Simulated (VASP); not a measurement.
# AcN (P-6m2) in VASP: single point with PBE

Aim: the single point of AcN with PBE.

All numbers are computed with VASP 6.6.1; they aren't measurements. Logs are shortened: lines on timing, memory, paths and dates and some standing lists are left out, and cuts for length are marked.

## 1. The cell of the first run

It takes space group P-6m2 (No. 187, hexagonal). Conventional cell: a = 3.708 Å, b = 3.708 Å, c = 3.380 Å, α = 90.00°, β = 90.00°, γ = 120.00°. Within 3.8 Å of Ac (site symmetry -6m2) lie 6 N at 2.73 Å and 8 Ac at 3.38 to 3.71 Å. N (site symmetry -6m2) has 6 Ac at 2.73 Å and 8 N at 3.38 to 3.71 Å within 3.8 Å.

## 2. Single point, PBE

The input, POSCAR:

```
AcN
1.0
    3.7080015006      0.0000000000      0.0000000000
   -1.8540007503      3.2112234968      0.0000000000
    0.0000000000      0.0000000000      3.3801679427
Ac N
1 1
Direct
    0.0000000000      0.0000000000      0.0000000000
    0.6666666667      0.3333333333      0.5000000000
```

The input, INCAR.step1:

```
SYSTEM = AcN
PREC     = Accurate       ! precision mode
ENCUT    = 520            ! plane-wave cutoff, eV
EDIFF    = 1E-6           ! SCF threshold, eV
ISMEAR   = 0              ! smearing method
SIGMA    = 0.05           ! smearing width, eV
LREAL    = .False.        ! projectors in reciprocal space
LASPH    = .True.         ! aspherical terms in the spheres
NELM     = 100            ! most SCF steps
ALGO     = Normal         ! electronic algorithm
ISIF     = 2              ! what is computed and relaxed
LWAVE    = .False.        ! write WAVECAR
LCHARG   = .True.         ! write CHGCAR
LMAXMIX  = 6              ! l up to which the mixer works
GGA      = PE             ! functional
NBANDS   = 15             ! bands
```

The input, KPOINTS.step1:

```
regular mesh
0
Gamma
  10 10 10
  0 0 0
```

The input, INCAR.step2:

```
SYSTEM = AcN
PREC     = Accurate       ! precision mode
ENCUT    = 520            ! plane-wave cutoff, eV
EDIFF    = 1E-6           ! SCF threshold, eV
ISMEAR   = -5             ! smearing method
SIGMA    = 0.05           ! smearing width, eV
LREAL    = .False.        ! projectors in reciprocal space
LASPH    = .True.         ! aspherical terms in the spheres
NELM     = 100            ! most SCF steps
ALGO     = Normal         ! electronic algorithm
ISIF     = 2              ! what is computed and relaxed
LWAVE    = .False.        ! write WAVECAR
LCHARG   = .False.        ! write CHGCAR
LMAXMIX  = 6              ! l up to which the mixer works
GGA      = PE             ! functional
LORBIT   = 11             ! projections on sites
NEDOS    = 2001           ! points of the DOS
ICHARG   = 11             ! starting density
```

The input, KPOINTS.step2:

```
regular mesh
0
Gamma
  15 15 15
  0 0 0
```

Potentials or basis: VASP PAW PBE potentials, release 64 (Ac, N).

Command:

```sh
$ cat potpaw_PBE.64/Ac/POTCAR potpaw_PBE.64/N/POTCAR > POTCAR
$ cp INCAR.step1 INCAR
$ cp KPOINTS.step1 KPOINTS
$ mpirun -np 1 vasp_std > vasp.out
$ cp INCAR.step2 INCAR
$ cp KPOINTS.step2 KPOINTS
$ mpirun -np 1 vasp_std > vasp.out
```

OUTCAR:

```text
SYSTEM = AcN
   PREC = Accurate
   ENCUT = 520
   EDIFF = 1E-6
   ISMEAR = -5
   LREAL = .False.
   LASPH = .True.
   NELM = 100
   ISIF = 2
   GGA = PE
   LORBIT = 11
   ICHARG = 11

 ion  position               nearest neighbor table
   1  0.000  0.000  0.000-   2 2.73   2 2.73   2 2.73   2 2.73   2 2.73   2 2.73
   2  0.667  0.333  0.500-   1 2.73   1 2.73   1 2.73   1 2.73   1 2.73   1 2.73

  LATTYP: Found a hexagonal cell.
 ALAT       =     3.7080015006
 C/A-ratio  =     0.9115875336

  Lattice vectors:

 A1 = (   3.7080015006,   0.0000000000,   0.0000000000)
 A2 = (  -1.8540007503,   3.2112234968,   0.0000000000)
 A3 = (   0.0000000000,   0.0000000000,   3.3801679427)

Analysis of symmetry for initial positions (statically):
=====================================================================
 Subroutine PRICEL returns:
 Original cell was already a primitive cell.

 Routine SETGRP: Setting up the symmetry group for a
 hexagonal supercell.

 Subroutine GETGRP returns: Found 12 space group operations
 (whereof 12 operations were pure point group operations)
 out of a pool of 24 trial point group operations.

The static configuration has the point symmetry D_3h.

Analysis of symmetry for dynamics (positions and initial velocities):
=====================================================================
 Subroutine PRICEL returns:
 Original cell was already a primitive cell.

 Routine SETGRP: Setting up the symmetry group for a
 hexagonal supercell.

 Subroutine GETGRP returns: Found 12 space group operations
 (whereof 12 operations were pure point group operations)
 out of a pool of 24 trial point group operations.

The dynamic configuration has the point symmetry D_3h.

 Subroutine INISYM returns: Found 12 space group operations
 (whereof 12 operations are pure point group operations),
 and found     1 'primitive' translations

----------------------------------------------------------------------------------------

                                     Primitive cell

  volume of cell :      40.2484

  direct lattice vectors                    reciprocal lattice vectors
     3.708001501  0.000000000  0.000000000     0.269687054  0.155703893  0.000000000
    -1.854000750  3.211223497  0.000000000     0.000000000  0.311407786  0.000000000
     0.000000000  0.000000000  3.380167943     0.000000000  0.000000000  0.295843289

  length of vectors
     3.708001501  3.708001501  3.380167943     0.311407786  0.311407786  0.295843289

  position of ions in fractional coordinates (direct lattice)
     0.000000000  0.000000000  0.000000000
     0.666666667  0.333333333  0.500000000

  ion indices of the primitive-cell ions
   primitive index   ion index
                 1           1
                 2           2

----------------------------------------------------------------------------------------

 KPOINTS: regular mesh

Automatic generation of k-mesh.
 Grid dimensions read from file:
 generate k-points for:   15   15   15

 Generating k-lattice:

  Cartesian coordinates                     Fractional coordinates (reciprocal lattice)
     0.017979137  0.010380260  0.000000000     0.066666667  0.000000000  0.000000000
     0.000000000  0.020760519  0.000000000     0.000000000  0.066666667  0.000000000
     0.000000000  0.000000000  0.019722886     0.000000000  0.000000000  0.066666667

  Length of vectors
     0.020760519  0.020760519  0.019722886

  Shift w.r.t. Gamma in fractional coordinates (k-lattice)
     0.000000000  0.000000000  0.000000000

 TETIRR: Found   3324 inequivalent tetrahedra from    20250

 Subroutine IBZKPT returns following result:
 ===========================================

 Found    216 irreducible k-points:

 Following reciprocal coordinates:
            Coordinates               Weight
  0.000000  0.000000  0.000000      1.000000
  0.066667 -0.000000  0.000000      6.000000
  0.133333 -0.000000  0.000000      6.000000
  0.200000 -0.000000  0.000000      6.000000
  0.266667 -0.000000  0.000000      6.000000
  0.333333 -0.000000  0.000000      6.000000
[... 16 lines left out ...]
  0.333333  0.200000  0.000000     12.000000
  0.400000  0.200000  0.000000      6.000000
 [... further k-points ...]
   k-points           NKPTS =    216   k-points in BZ     NKDIM =    216   number of bands    NBANDS=     12
   number of dos      NEDOS =   2001   number of ions     NIONS =      2
   total plane-waves  NPLWV =  21952
   dimension x,y,z NGX =    28 NGY =   28 NGZ =   28
   dimension x,y,z NGXF=    56 NGYF=   56 NGZF=   56
   ions per type =               1   1
   NGX,Y,Z   is equivalent  to a cutoff of  12.55, 12.55, 13.77 a.u.
   NGXF,Y,Z  is equivalent  to a cutoff of  25.11, 25.11, 27.54 a.u.
 SYSTEM =  AcN
   PREC   = accura    normal or accurate (medium, high low for compatibility)
   ISTART =      0    job   : 0-new  1-cont  2-samecut
   ICHARG =     11    charge: 1-file 2-atom 10-const
   ISPIN  =      1    spin polarized calculation?
   LNONCOLLINEAR =      F non collinear calculations
   LSORBIT =      F    spin-orbit coupling
   LASPH  =      T    aspherical Exc in radial PAW
   ENCUT  =  520.0 eV  38.22 Ry    6.18 a.u.   6.89  6.89  6.28*2*pi/ulx,y,z
   NELM   =    100;   NELMIN=  2; NELMDL=  0     # of ELM steps
   EDIFF  = 0.1E-05   stopping-criterion for ELM
   LREAL  =      F    real-space projection
   EDIFFG = 0.1E-04   stopping-criterion for IOM
   NSW    =      0    number of steps for IOM
   IBRION =     -1    ionic relax: 0-MD 1-quasi-New 2-CG
   NFREE  =      0    steps in history (QN), initial steepest desc. (CG)
   ISIF   =      2    stress and relaxation
   ISYM   =      2    0-nonsym 1-usesym 2-fastsym
   POTIM  = 0.5000    time-step for ionic-motion
   TEBEG  =    0.0;   TEEND  =   0.0 temperature during run
   PSTRESS=    0.0 pullay stress
   NELECT =      16.0000    total number of electrons
   NUPDOWN=      -1.0000    fix difference up-down
   EMIN   =  10.00;   EMAX   =-10.00  energy-range for DOS
   EFERMI =   0.00;   METHOD = LEGACY
   ISMEAR =    -5;   SIGMA  =   0.05  broadening in eV -4-tet -1-fermi 0-gaus
   EFERMI_NEDOS =   21; number of points for ismear=-14 and -15
   IALGO  =     38    algorithm
   IMIX   =      4    mixing-type and parameters
     AMIX     =   0.40;   BMIX     =  1.00
     AMIX_MAG =   1.60;   BMIX_MAG =  1.00
  volume/ion in A,a.u.               =      20.12       135.80
  Fermi-wavevector in a.u.,A,eV,Ry     =   1.203738  2.274735 19.714636  1.448985
  Thomas-Fermi vector in A             =   2.339483
   LORBIT       =     11    0 simple, 1 ext, 2 COOP (PROOUT), +10 PAW based schemes
   GGA     = PE    functional components
   LHFCALC =     F    Hartree Fock is set to
   AEXX    =    0.0000 exact exchange contribution
   IVDW    =     0    specifies the selected vdW correction
   LEPSILON=     F    determine dielectric tensor
   LRPA    =     F    only Hartree local field effects (RPA)
 non-spin polarized calculation
 Fermi weights with tetrahedron method with Bloechl corrections
  energy-cutoff  :      520.00
  volume of cell :       40.25
 maximum number of plane-waves:      1105
 NGX is ok and might be reduce to    28

 number of electron      16.0000000 magnetization

 Free energy of the ion-electron system (eV)
  ---------------------------------------------------
  ext. energy  EPLUGINS =         0.00000000
  ---------------------------------------------------
  free energy    TOTEN  =       -14.06329189 eV

  energy without entropy =      -14.06329189  energy(sigma->0) =      -14.06329189

 E-fermi :   7.4189     XC(G=0): -10.8153

 val. band max:        7.3977441646   @ k =   0.3333   0.2667   0.4667
 cond. band min:       7.4402836754   @ k =   0.0667   0.0667   0.0000
 fundamental gap:      0.0425395108
 Fermi energy:         7.4188539892

 k-point     1 :       0.0000    0.0000    0.0000
  band No.  band energies     occupation
      1     -27.0671      2.00000
      2      -6.1087      2.00000
      3      -6.1087      2.00000
      4      -5.8083      2.00000
      5      -5.1149      2.00000
      6       5.7900      2.00000
      7       5.7900      2.00000
      8       7.1002      2.00000
      9       7.3244      1.56546
     10       8.6519      0.00000
     11      12.2328      0.00000
     12      12.2328      0.00000

 k-point     2 :       0.0667   -0.0000    0.0000
  band No.  band energies     occupation
      1     -27.0600      2.00000
      2      -6.3963      2.00000
      3      -6.1324      2.00000
      4      -5.7941      2.00000
      5      -4.8678      2.00000
      6       5.6116      2.00000
      7       5.8466      2.00000
      8       7.2269      2.00000
      9       7.2611      1.61371
     10       8.9266      0.00000
     11      11.9659      0.00000
     12      12.2088      0.00000

 k-point     3 :       0.1333   -0.0000    0.0000
  band No.  band energies     occupation
      1     -27.0397      2.00000
      2      -6.9232      2.00000
      3      -6.1984      2.00000
      4      -5.7535      2.00000
      5      -4.4563      2.00000
      6       5.2600      2.00000
      7       6.0033      2.00000
      8       7.0861      2.00000
      9       7.5307      0.01503
     10       9.5739      0.00000
     11      11.5119      0.00000
     12      12.1636      0.00000
[... 286 lines left out ...]
 k-point    23 :       0.3333    0.2000    0.0000
  band No.  band energies     occupation
      1     -26.8906      2.00000
      2      -8.5971      2.00000
      3      -7.1911      2.00000
      4      -5.4454      2.00000
      5      -3.0235      2.00000
      6       4.7144      2.00000
      7       5.9904      2.00000
      8       6.5683      2.00000
      9       8.6297      0.00000
     10      10.5631      0.00000
     11      12.0986      0.00000
     12      12.5988      0.00000

 k-point    24 :       0.4000    0.2000    0.0000
  band No.  band energies     occupation
      1     -26.8845      2.00000
      2      -8.6360      2.00000
      3      -7.2428      2.00000
      4      -5.4325      2.00000
      5      -2.9789      2.00000
      6       4.7224      2.00000
      7       5.9514      2.00000
      8       6.5714      2.00000
      9       8.5960      0.00000
     10      10.9175      0.00000
     11      11.7703      0.00000
     12      12.5450      0.00000

 [... further k-points ...]
[... 5 lines left out ...]
  --------------------------------------------------------------------------------------
  -------------------------------------------------------------------------------------
  Total        0.0497676      0.0497676      0.0267297      0.0000000     -0.0000000      0.0000000
  in kB        1.9811117      1.9811117      1.0640332      0.0000000     -0.0000000      0.0000000
  external PRESSURE =       1.6754189 kB  Pullay stress =       0.0000000 kB

 VOLUME and BASIS-vectors are now :
 -----------------------------------------------------------------------------
  energy-cutoff  :      520.00
  volume of cell :       40.25
      direct lattice vectors                 reciprocal lattice vectors
     3.708001501  0.000000000  0.000000000     0.269687054  0.155703893  0.000000000
    -1.854000750  3.211223497  0.000000000     0.000000000  0.311407786  0.000000000
     0.000000000  0.000000000  3.380167943     0.000000000  0.000000000  0.295843289

 POSITION                                       TOTAL-FORCE (eV/Angst)
 -----------------------------------------------------------------------------------
      0.00000      0.00000      0.00000         0.000000     -0.000000      0.000000
      1.85400      1.07041      1.69008        -0.000000      0.000000      0.000000
 -----------------------------------------------------------------------------------
    total drift:                               -0.000438      0.000253     -0.000000

  FREE ENERGIE OF THE ION-ELECTRON SYSTEM (eV)
  ---------------------------------------------------
  free  energy   TOTEN  =       -14.0632918882 eV

  energy  without entropy=      -14.0632918882  energy(sigma->0) =      -14.06329189

 total charge

# of ion       s       p       d       f       tot
--------------------------------------------------
    1        2.077   5.542   0.616   0.175   8.410
    2        1.252   2.344   0.000   0.000   3.596
--------------------------------------------------
tot          3.329   7.886   0.616   0.175  12.007
```

It took 1.9 min on 1 thread of Intel Xeon Platinum 8375C at 2.90GHz (Ice Lake), shared host; peak memory 0.27 GiB.

What came out:

```
Valence electrons inside the program's atomic spheres : Ac 8.41; N 3.60
```

Levels at points of the mesh, in eV from the Fermi level:
```tsv
k point	band 4	band 5	band 6	band 7	band 8	band 9	band 10	band 11	band 12
(0.00, 0.00, 0.00)	-13.23	-12.53	-1.63	-1.63	-0.32	-0.09	1.23	4.81	4.81
```

Caveat: spin-orbit coupling is left out, which moves the levels of the heavy elements; tetrahedron occupations give inexact forces and stress in metals.
